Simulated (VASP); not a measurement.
# TeAs (Pm-3m) in VASP: further runs, part 3 of 5

VASP 6.6.1.

### Step 5. Relaxation of cell and atoms, r2SCAN, target pressure 10 GPa, at which the enthalpy is minimised

This run uses another cell than the first one, of 24.31 Å³/atom, 1.150 times its volume.

File POSCAR:

```
TeAs
1.0
    3.6500000000      0.0000000000      0.0000000000
    0.0000000000      3.6500000000      0.0000000000
    0.0000000000      0.0000000000      3.6500000000
Te As
1 1
Direct
    0.0000000000      0.0000000000      0.0000000000
    0.5000000000      0.5000000000      0.5000000000
```

File INCAR.step1:

```
PREC     = Accurate       # precision mode
ENCUT    = 600            # plane-wave cutoff, eV
ISMEAR   = 1              # smearing method
SIGMA    = 0.05           # smearing width, eV
LREAL    = False          # projectors in reciprocal space
LASPH    = True           # aspherical terms in the spheres
NELM     = 80             # most SCF steps
GGA      = PE             # functional
ALGO     = Normal         # electronic algorithm
EDIFF    = 1E-4           # SCF threshold, eV
LWAVE    = True           # write WAVECAR
LCHARG   = False          # write CHGCAR
```

File INCAR.step2:

```
PREC     = Accurate       # precision mode
ENCUT    = 600            # plane-wave cutoff, eV
EDIFF    = 1E-6           # SCF threshold, eV
ISMEAR   = 1              # smearing method
SIGMA    = 0.05           # smearing width, eV
LREAL    = False          # projectors in reciprocal space
LASPH    = True           # aspherical terms in the spheres
NELM     = 80             # most SCF steps
ALGO     = Normal         # electronic algorithm
ISIF     = 3              # what is computed and relaxed
LWAVE    = False          # write WAVECAR
LCHARG   = False          # write CHGCAR
METAGGA  = R2SCAN         # meta-GGA
LMIXTAU  = True         
IBRION   = 2              # ionic algorithm
NSW      = 80             # ionic steps
EDIFFG   = -0.03          # ionic threshold
PSTRESS  = 100.0        
ISTART   = 1
```

File KPOINTS:

```
Automatic mesh
0
Gamma
  6 6 6
```

Potentials or basis: VASP PAW PBE potentials, release 64 (Te, As).

Command:

```bash
> cat potpaw_PBE.64/Te/POTCAR potpaw_PBE.64/As/POTCAR > POTCAR
> cp INCAR.step1 INCAR
> mpirun -np 1 vasp_std > vasp.out
> cp INCAR.step2 INCAR
> mpirun -np 1 vasp_std > vasp.out
```

OUTCAR:

```text
PREC = Accurate
   ENCUT = 600
   EDIFF = 1E-6
   ISMEAR = 1
   LREAL = False
   LASPH = True
   NELM = 80
   ISIF = 3
   METAGGA = R2SCAN
   IBRION = 2
   NSW = 80
   EDIFFG = -0.03
   PSTRESS = 100.0
   ISTART = 1

 ion  position               nearest neighbor table
   1  0.000  0.000  0.000-   2 3.16   2 3.16   2 3.16   2 3.16   2 3.16   2 3.16   2 3.16   2 3.16

   2  0.500  0.500  0.500-   1 3.16   1 3.16   1 3.16   1 3.16   1 3.16   1 3.16   1 3.16   1 3.16

  LATTYP: Found a simple cubic cell.
 ALAT       =     3.6500000000

  Lattice vectors:

 A1 = (   3.6500000000,   0.0000000000,   0.0000000000)
 A2 = (   0.0000000000,   3.6500000000,   0.0000000000)
 A3 = (   0.0000000000,   0.0000000000,   3.6500000000)

Analysis of symmetry for initial positions (statically):
=====================================================================
 Subroutine PRICEL returns:
 Original cell was already a primitive cell.

 Routine SETGRP: Setting up the symmetry group for a
 simple cubic supercell.

 Subroutine GETGRP returns: Found 48 space group operations
[... 9 lines left out ...]

 Routine SETGRP: Setting up the symmetry group for a
 simple cubic supercell.

 Subroutine GETGRP returns: Found 48 space group operations
[... 11 lines left out ...]
                                     Primitive cell

  volume of cell :      48.6271

  direct lattice vectors                    reciprocal lattice vectors
     3.650000000  0.000000000  0.000000000     0.273972603  0.000000000  0.000000000
     0.000000000  3.650000000  0.000000000     0.000000000  0.273972603  0.000000000
     0.000000000  0.000000000  3.650000000     0.000000000  0.000000000  0.273972603

  length of vectors
     3.650000000  3.650000000  3.650000000     0.273972603  0.273972603  0.273972603

  position of ions in fractional coordinates (direct lattice)
     0.000000000  0.000000000  0.000000000
     0.500000000  0.500000000  0.500000000

  ion indices of the primitive-cell ions
   primitive index   ion index
                 1           1
                 2           2

----------------------------------------------------------------------------------------

 KPOINTS: Automatic mesh

Automatic generation of k-mesh.
 Grid dimensions read from file:
 generate k-points for:    6    6    6

 Generating k-lattice:

  Cartesian coordinates                     Fractional coordinates (reciprocal lattice)
     0.045662100  0.000000000  0.000000000     0.166666667  0.000000000  0.000000000
     0.000000000  0.045662100  0.000000000     0.000000000  0.166666667  0.000000000
     0.000000000  0.000000000  0.045662100     0.000000000  0.000000000  0.166666667

  Length of vectors
     0.045662100  0.045662100  0.045662100

  Shift w.r.t. Gamma in fractional coordinates (k-lattice)
     0.000000000  0.000000000  0.000000000

 Subroutine IBZKPT returns following result:
 ===========================================

 Found     20 irreducible k-points:

 Following reciprocal coordinates:
            Coordinates               Weight
  0.000000  0.000000  0.000000      1.000000
  0.166667  0.000000  0.000000      6.000000
  0.333333  0.000000  0.000000      6.000000
  0.500000  0.000000  0.000000      3.000000
  0.166667  0.166667  0.000000     12.000000
  0.333333  0.166667  0.000000     24.000000
[... 12 lines left out ...]
  0.500000  0.500000  0.333333      6.000000
  0.500000  0.500000  0.500000      1.000000
   k-points           NKPTS =     20   k-points in BZ     NKDIM =     20   number of bands    NBANDS=      9
   number of dos      NEDOS =    301   number of ions     NIONS =      2
   total plane-waves  NPLWV =  27000
   dimension x,y,z NGX =    30 NGY =   30 NGZ =   30
   dimension x,y,z NGXF=    60 NGYF=   60 NGZF=   60
   ions per type =               1   1
   NGX,Y,Z   is equivalent  to a cutoff of  13.66, 13.66, 13.66 a.u.
   NGXF,Y,Z  is equivalent  to a cutoff of  27.33, 27.33, 27.33 a.u.
 SYSTEM =  unknown system
   PREC   = accura    normal or accurate (medium, high low for compatibility)
   ISTART =      1    job   : 0-new  1-cont  2-samecut
   ICHARG =      0    charge: 1-file 2-atom 10-const
   ISPIN  =      1    spin polarized calculation?
   LNONCOLLINEAR =      F non collinear calculations
   LSORBIT =      F    spin-orbit coupling
   LASPH  =      T    aspherical Exc in radial PAW
   ENCUT  =  600.0 eV  44.10 Ry    6.64 a.u.   7.29  7.29  7.29*2*pi/ulx,y,z
   NELM   =     80;   NELMIN=  2; NELMDL=  0     # of ELM steps
   EDIFF  = 0.1E-05   stopping-criterion for ELM
   LREAL  =      F    real-space projection
   EDIFFG = -.3E-01   stopping-criterion for IOM
   NSW    =     80    number of steps for IOM
   IBRION =      2    ionic relax: 0-MD 1-quasi-New 2-CG
   NFREE  =      1    steps in history (QN), initial steepest desc. (CG)
   ISIF   =      3    stress and relaxation
   ISYM   =      2    0-nonsym 1-usesym 2-fastsym
   POTIM  = 0.5000    time-step for ionic-motion
   TEBEG  =    0.0;   TEEND  =   0.0 temperature during run
   PSTRESS=  100.0 pullay stress
   NELECT =      11.0000    total number of electrons
   NUPDOWN=      -1.0000    fix difference up-down
   EMIN   =  10.00;   EMAX   =-10.00  energy-range for DOS
   EFERMI =   0.00;   METHOD = LEGACY
   ISMEAR =     1;   SIGMA  =   0.05  broadening in eV -4-tet -1-fermi 0-gaus
   EFERMI_NEDOS =   21; number of points for ismear=-14 and -15
   IALGO  =     38    algorithm
   IMIX   =      4    mixing-type and parameters
     AMIX     =   0.40;   BMIX     =  1.00
     AMIX_MAG =   1.60;   BMIX_MAG =  1.00
  volume/ion in A,a.u.               =      24.31       164.08
  Fermi-wavevector in a.u.,A,eV,Ry     =   0.997500  1.885001 13.537879  0.995006
  Thomas-Fermi vector in A             =   2.129660
   LORBIT       =      0    0 simple, 1 ext, 2 COOP (PROOUT), +10 PAW based schemes
   METAGGA = R2SCAN    functional components
   LHFCALC =     F    Hartree Fock is set to
   AEXX    =    0.0000 exact exchange contribution
   IVDW    =     0    specifies the selected vdW correction
   LEPSILON=     F    determine dielectric tensor
   LRPA    =     F    only Hartree local field effects (RPA)
 conjugate gradient relaxation of ions
 non-spin polarized calculation
 Methfessel and Paxton  Order N= 1 SIGMA  =   0.05
  energy-cutoff  :      600.00
  volume of cell :       48.63
 maximum number of plane-waves:      1647
 NGX is ok and might be reduce to    30
   NGX = 15   NGY = 15   NGZ = 15

--------------------------------------- Ionic step        1  -------------------------------------------

 number of electron      11.0000001 magnetization

 Free energy of the ion-electron system (eV)
  ---------------------------------------------------
  ext. energy  EPLUGINS =         0.00000000
  ---------------------------------------------------
  free energy    TOTEN  =       -38.98727195 eV

  energy without entropy =      -38.98717210  energy(sigma->0) =      -38.98723866

------------------------ aborting loop because EDIFF is reached ----------------------------------------

  FORCE on cell =-STRESS in cart. coord.  units (eV):
  Direction    XX          YY          ZZ          XY          YZ          ZX
  --------------------------------------------------------------------------------------
  -------------------------------------------------------------------------------------
  Total       -0.5249383     -0.5249383     -0.5249383     -0.0000000     -0.0000000     -0.0000000
  in kB      -17.2957832    -17.2957832    -17.2957832     -0.0000000     -0.0000000     -0.0000000
  external PRESSURE =    -117.2957832 kB  Pullay stress =     100.0000000 kB
[... 23 lines left out ...]
  enthalpy is  TOTEN    =       -35.9522068449 eV   P V=        3.0350651011

--------------------------------------- Ionic step        2  -------------------------------------------

 number of electron      10.9999999 magnetization

 E-fermi :  10.9423     XC(G=0): -12.0977

 val. band max:       10.9337887351   @ k =   0.5000   0.1667   0.0000
 cond. band min:      10.9888744205   @ k =   0.3333   0.1667   0.0000
 fundamental gap:      0.0550856854
 Fermi energy:        10.9422675109

 k-point     1 :       0.0000    0.0000    0.0000
  band No.  band energies     occupation
      1      -6.7189      2.00000
      2       3.9476      2.00000
      3       7.0422      2.00000
      4       7.0422      2.00000
      5       7.0422      2.00000
      6      13.4911      0.00000
      7      13.4911      0.00000
      8      17.1677      0.00000
      9      17.1677      0.00000
[... 261 lines left out ...]
  enthalpy is  TOTEN    =       -35.9818001443 eV   P V=        2.3184035748

--------------------------------------- Ionic step        3  -------------------------------------------

 number of electron      10.9999999 magnetization

 Free energy of the ion-electron system (eV)
  ---------------------------------------------------
  ext. energy  EPLUGINS =         0.00000000
  ---------------------------------------------------
  free energy    TOTEN  =       -38.84751878 eV

  energy without entropy =      -38.84732336  energy(sigma->0) =      -38.84745364

 E-fermi :   8.9142     XC(G=0): -11.4516

 val. band max:        8.8677287560   @ k =   0.3333   0.1667   0.0000
 cond. band min:       8.9267976358   @ k =   0.5000   0.3333   0.3333
 fundamental gap:      0.0590688798
 Fermi energy:         8.9142052691

 k-point     1 :       0.0000    0.0000    0.0000
  band No.  band energies     occupation
      1      -7.2888      2.00000
      2       1.3399      2.00000
      3       5.5675      2.00000
      4       5.5675      2.00000
      5       5.5675      2.00000
      6      12.0878      0.00000
      7      12.0878      0.00000
      8      14.1066      0.00000
      9      14.1066      0.00000
[... 255 lines left out ...]
  FREE ENERGIE OF THE ION-ELECTRON SYSTEM (eV)
  ---------------------------------------------------
  free  energy   TOTEN  =       -38.8475187765 eV

  energy  without entropy=      -38.8473233645  energy(sigma->0) =      -38.84745364

  enthalpy is  TOTEN    =       -36.2116614995 eV   P V=        2.6358572769

 reached required accuracy - stopping structural energy minimisation
```

Wall time 75 s (1 thread of Intel Xeon Platinum 8559C (Emerald Rapids), shared host); peak memory 0.19 GiB.

Results:

| Item | Value |
| --- | --- |
| Free energy | -38.8475 eV |
| Relaxed volume | 21.12 Å³/atom |
| Relaxed cell | a = 3.482 Å, b = 3.482 Å, c = 3.482 Å, α = 90.00°, β = 90.00°, γ = 90.00° |
| Space group after relaxing (to 0.05 Å) | Pm-3m (No. 221) |
| Energy change on relaxing (the enthalpy is what falls) | +69.9 meV/atom |
| Ionic steps | 3 |
| Pressure after relaxing | 10.0 GPa |
| Band gap on the k mesh | none (metal or under the smearing width) |

Step by step:
```tsv
step	energy change (eV)	largest force (eV/Å)	pressure (GPa)	volume (Å³)
1	0.0000	0.0000	-1.73	48.63
2	0.6871	0.0000	26.90	37.14
3	0.1398	0.0000	9.99	42.23
```

Final structure:
```
CELL_PARAMETERS angstrom
3.48239 0.00000 0.00000
0.00000 3.48239 0.00000
0.00000 0.00000 3.48239
ATOMIC_POSITIONS crystal
Te 0.00000 0.00000 0.00000
As 0.50000 0.50000 0.50000
```

Levels at points of the mesh, in eV from the Fermi level:
| k point | band 1 | band 2 | band 3 | band 4 | band 5 | band 6 | band 7 | band 8 | band 9 |
| --- | --- | --- | --- | --- | --- | --- | --- | --- | --- |
| (0.00, 0.00, 0.00) | -16.20 | -7.57 | -3.35 | -3.35 | -3.35 | 3.17 | 3.17 | 5.19 | 5.19 |
| (0.50, 0.00, 0.00) | -13.39 | -12.86 | -1.44 | -0.41 | -0.32 | -0.32 | -0.09 | -0.09 | 6.02 |
| (0.50, 0.50, 0.00) | -11.68 | -11.14 | -7.47 | -7.47 | 0.88 | 0.94 | 3.54 | 3.54 | 7.01 |
| (0.50, 0.50, 0.50) | -10.37 | -10.11 | -4.48 | -4.48 | -4.48 | -3.76 | -3.76 | -3.76 | 16.13 |

Caveat: the cell is relaxed towards a set pressure, so the enthalpy falls and the energy may rise; the PAW data sets were made with another functional, which shifts forces and pressure a little. The run has no spin-orbit coupling, so splittings on Te are missing.

[end of part 3 of 5]
